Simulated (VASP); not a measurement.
These are r2SCAN meta-GGA, VASP's PBE PAW potentials (set 64) (plane waves; VASP) values and carry that method's errors.

VASP input:

KPOINTS:
```
kpoints
0
Gamma
  7 7 5
0 0 0
```

INCAR:
```
ALGO = Normal
EDIFF = 1E-6
EDIFFG = -0.02
ENCUT = 400
IBRION = 2
ISIF = 3
ISMEAR = 1
ISPIN = 2
LASPH = .True.
LCHARG = .False.
LMAXMIX = 4
LMIXTAU = .True.
LORBIT = 10
LREAL = .False.
LWAVE = .False.
MAGMOM = 4.1 4.1 -0.2 -0.2
METAGGA = R2SCAN
NELM = 100
NSW = 60
PREC = Accurate
SIGMA = 0.1
SYSTEM = MnSb
```

### POSCAR
```
MnSb
1
    4.7190389337    -0.0000000000     0.0000000000
   -2.3595194669     4.0868074183    -0.0000000000
    0.0000000000     0.0000000000     5.5815386321
Mn Sb
2 2
Direct
  0.3333330000   0.6666670000   0.9375538230
  0.6666670000   0.3333330000   0.4375538230
  0.3333330000   0.6666670000   0.4374461770
  0.6666670000   0.3333330000   0.9374461770
```

POTCAR, in this order: Mn_pv Sb (PBE.64 set). Program: vasp_std.

What VASP printed:

File OSZICAR:
```
       N       E                     dE             d eps       ncg     rms          rms(c)
DAV:   1     0.197244368004E+03    0.19724E+03   -0.17842E+04  2968   0.113E+03
DAV:   2    -0.739871317159E+02   -0.27123E+03   -0.26154E+03  2578   0.329E+02
DAV:   3    -0.883347808734E+02   -0.14348E+02   -0.13998E+02  3046   0.824E+01
DAV:   4    -0.886429429139E+02   -0.30816E+00   -0.30668E+00  2776   0.118E+01
DAV:   5    -0.886492627139E+02   -0.63198E-02   -0.63186E-02  2960   0.202E+00    0.140E+01
DAV:   6    -0.846356495334E+02    0.40136E+01   -0.33105E+01  2754   0.624E+01    0.195E+01
DAV:   7    -0.817368016416E+02    0.28988E+01   -0.68298E+00  2652   0.298E+01    0.690E+00
DAV:   8    -0.811663472091E+02    0.57045E+00   -0.83899E-01  2600   0.652E+00    0.441E+00
DAV:   9    -0.809263972553E+02    0.23995E+00   -0.48448E-01  2692   0.590E+00    0.306E+00
DAV:  10    -0.811968995643E+02   -0.27050E+00   -0.15073E-01  2686   0.375E+00    0.113E+00
DAV:  11    -0.812655771952E+02   -0.68678E-01   -0.41403E-02  2700   0.149E+00    0.334E-01
DAV:  12    -0.812682839398E+02   -0.27067E-02   -0.40836E-03  2642   0.490E-01    0.233E-01
DAV:  13    -0.812727781512E+02   -0.44942E-02   -0.28713E-03  2540   0.408E-01    0.715E-02
DAV:  14    -0.812730034916E+02   -0.22534E-03   -0.63103E-04  2630   0.155E-01    0.562E-02
DAV:  15    -0.812729682833E+02    0.35208E-04   -0.49080E-05  2626   0.516E-02    0.428E-02
DAV:  16    -0.812729994721E+02   -0.31189E-04   -0.61355E-06  2722   0.178E-02    0.260E-02
DAV:  17    -0.812730066805E+02   -0.72084E-05   -0.88882E-06  2720   0.176E-02    0.579E-03
DAV:  18    -0.812730103965E+02   -0.37160E-05   -0.13944E-06  1928   0.839E-03    0.221E-03
DAV:  19    -0.812730129912E+02   -0.25947E-05   -0.13977E-07  1276   0.258E-03    0.805E-04
DAV:  20    -0.812730125353E+02    0.45583E-06   -0.31222E-08  1270   0.124E-03
   1 F= -.81273013E+02 E0= -.81273123E+02  d E =-.812730E+02  mag=     8.0580
       N       E                     dE             d eps       ncg     rms          rms(c)
DAV:   1    -0.812741181296E+02   -0.11051E-02   -0.19256E-02  2638   0.157E+00    0.325E-01
DAV:   2    -0.812733646762E+02    0.75345E-03   -0.61641E-03  2710   0.101E+00    0.336E-01
DAV:   3    -0.812730435643E+02    0.32111E-03   -0.46262E-04  2672   0.262E-01    0.595E-02
DAV:   4    -0.812730163380E+02    0.27226E-04   -0.12392E-04  3020   0.915E-02    0.350E-02
DAV:   5    -0.812729963213E+02    0.20017E-04   -0.54581E-05  2690   0.591E-02    0.124E-02
DAV:   6    -0.812730052215E+02   -0.89002E-05   -0.34923E-06  2488   0.140E-02    0.804E-03
DAV:   7    -0.812730115339E+02   -0.63124E-05   -0.82844E-07  1394   0.782E-03    0.302E-03
DAV:   8    -0.812730149609E+02   -0.34269E-05   -0.13652E-07  1272   0.294E-03    0.712E-04
DAV:   9    -0.812730155667E+02   -0.60581E-06   -0.36530E-08  1262   0.154E-03
   2 F= -.81273016E+02 E0= -.81273112E+02  d E =-.303133E-05  mag=     8.0582
```

File OUTCAR:
```
------------------------ aborting loop because EDIFF is reached ----------------------------------------
  FORCE on cell =-STRESS in cart. coord.  units (eV):
  Direction    XX          YY          ZZ          XY          YZ          ZX
  --------------------------------------------------------------------------------------
  Total       -0.0128449     -0.0128449     -0.0146258      0.0000000      0.0000000      0.0000000
  in kB       -0.1909423     -0.1909423     -0.2174170      0.0000000      0.0000000      0.0000000
  external PRESSURE =      -0.1997672 kB  Pullay stress =       0.0000000 kB
  volume of cell :      107.78
      direct lattice vectors                 reciprocal lattice vectors
     4.719682262 -0.000000000  0.000000000     0.211878670  0.122328212  0.000000000
    -2.359841131  4.087364557 -0.000000000     0.000000000  0.244656425  0.000000000
     0.000000000  0.000000000  5.587042045     0.000000000  0.000000000  0.178985587
 POSITION                                       TOTAL-FORCE (eV/Angst)
 -----------------------------------------------------------------------------------
     -0.00000      2.72491      5.23801        -0.000000      0.000000     -0.001547
      2.35984      1.36245      2.44449        -0.000000     -0.000000     -0.001547
     -0.00000      2.72491      2.44417         0.000000      0.000000      0.001547
      2.35984      1.36245      5.23770         0.000000      0.000000      0.001547
 -----------------------------------------------------------------------------------
    total drift:                               -0.001660      0.000958     -0.001626
  FREE ENERGIE OF THE ION-ELECTRON SYSTEM (eV)
  ---------------------------------------------------
  free  energy   TOTEN  =       -81.2730155667 eV

  energy  without entropy=      -81.2733053658  energy(sigma->0) =      -81.27311217

 total charge

# of ion       s       p       d       tot
------------------------------------------
    1        0.306   6.194   4.920  11.420
    2        0.306   6.194   4.920  11.420
    3        1.127   1.355   0.026   2.508
    4        1.127   1.355   0.026   2.508
--------------------------------------------------
tot          2.866  15.098   9.892  27.856

 magnetization (x)

# of ion       s       p       d       tot
------------------------------------------
    1        0.075   0.041   3.980   4.096
    2        0.075   0.041   3.980   4.096
    3        0.006  -0.231   0.010  -0.215
    4        0.006  -0.231   0.010  -0.215
--------------------------------------------------
tot          0.160  -0.379   7.981   7.762

 reached required accuracy - stopping structural energy minimisation
```
(Selected blocks of OUTCAR.)

File CONTCAR:
```
MnSb
   1.00000000000000
     4.7196822617539658   -0.0000000000000079    0.0000000000000000
    -2.3598411309269962    4.0873645566641983   -0.0000000000000000
     0.0000000000000000    0.0000000000000000    5.5870420447761244
  Mn              Sb
     2     2
Direct
     0.3333330000000032    0.6666669999999968    0.9375279736314289
     0.6666669999999968    0.3333330000000032    0.4375279736314289
     0.3333330000000032    0.6666669999999968    0.4374720263685711
     0.6666669999999968    0.3333330000000032    0.9374720263685711
```

OUTCAR:
```
 val. band max:        5.2759570092   @ k =   0.0000   0.0000   0.4000

 cond. band min:       5.3340983986   @ k =   0.2857  -0.0000   0.4000


 Fermi energy:         5.3010504215

 spin component 1

 k-point     1 :       0.0000    0.0000    0.0000
  band No.  band energies     occupation
      1     -47.7351      1.00000
      2     -47.7350      1.00000
      3     -47.7340      1.00000
      4     -47.7340      1.00000
      5     -47.6097      1.00000
      6     -47.6071      1.00000
      7      -5.7764      1.00000
      8      -3.3818      1.00000
      9       0.9331      1.00000
     10       0.9333      1.00000
     11       1.0988      1.00000
     12       1.0990      1.00000
     13       1.1912      1.00000
     14       1.4358      1.00000
     15       1.4359      1.00000
     16       1.7940      1.00000
     17       1.7940      1.00000
     18       1.8487      1.00000
     19       2.9937      1.00000
     20       4.7243      1.00000
     21       4.7243      1.00000
     22       6.0166     -0.00000
     23       6.6433     -0.00000
     24       7.0908     -0.00000
     25       7.0909     -0.00000
     26       9.1332      0.00000

 k-point     2 :       0.1429    0.0000    0.0000
  band No.  band energies     occupation
      1     -47.7351      1.00000
      2     -47.7350      1.00000
      3     -47.7341      1.00000
      4     -47.7340      1.00000
      5     -47.6096      1.00000
      6     -47.6073      1.00000
      7      -5.6418      1.00000
      8      -3.3997      1.00000
      9       0.9148      1.00000
     10       0.9769      1.00000
     11       1.0782      1.00000
     12       1.1490      1.00000
     13       1.1728      1.00000
     14       1.4071      1.00000
     15       1.4165      1.00000
     16       1.8082      1.00000
     17       1.8571      1.00000
     18       2.0049      1.00000
     19       2.9707      1.00000
     20       3.6947      1.00000
...
```

Unless said otherwise, spin-orbit coupling is left out, though it shifts the bands of the heavy elements here.

The structure was generated: MnSb was put into the wurtzite type (P6_3mc), which need not be its known phase. This run relaxes it. It ends in space group P6_3/mmc. Symmetry was kept, so distortions that lower it aren't found. The start is the result of an earlier pass.
